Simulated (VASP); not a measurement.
**SiO₂ (space group P4_32_12): computed properties**

All values below come from PBEsol GGA, VASP's PBE PAW potentials (set 64) (plane waves; VASP).

```yaml
space_group: P4_32_12 (96)
cell: a = b = 5.022 Å, c = 7.012 Å, α = β = γ = 90.00°
volume_per_atom: 14.73 Å³/atom
band gap (over mesh and band path): 5.57 eV
smallest direct gap (over mesh and band path): 5.57 eV
band_edge_character: direct, Γ to Γ
density: 2.26 g/cm³
mean ε∞ (independent particles): 2.34
```

```cif
data_O8Si4
_chemical_formula_sum 'Si4 O8'
_space_group_name_H-M_alt 'P43212'
_space_group_IT_number 96
_space_group_name_Hall 'P 4nw 2abw'
_cell_length_a 5.02153
_cell_length_b 5.02153
_cell_length_c 7.01172
_cell_angle_alpha 90.000
_cell_angle_beta 90.000
_cell_angle_gamma 90.000
loop_
_atom_site_label
_atom_site_type_symbol
_atom_site_symmetry_multiplicity
_atom_site_Wyckoff_symbol
_atom_site_fract_x
_atom_site_fract_y
_atom_site_fract_z
_atom_site_occupancy
Si1 Si 4 a 0.20071 0.20071 0.00000 1
O1 O 8 b 0.39619 0.26089 0.17882 1
```

The structure comes from a computed database's SiO2 entry (P4_32_12); how it stands against other phases isn't given here. It was relaxed first. Symmetry was kept, so distortions that lower it aren't found.
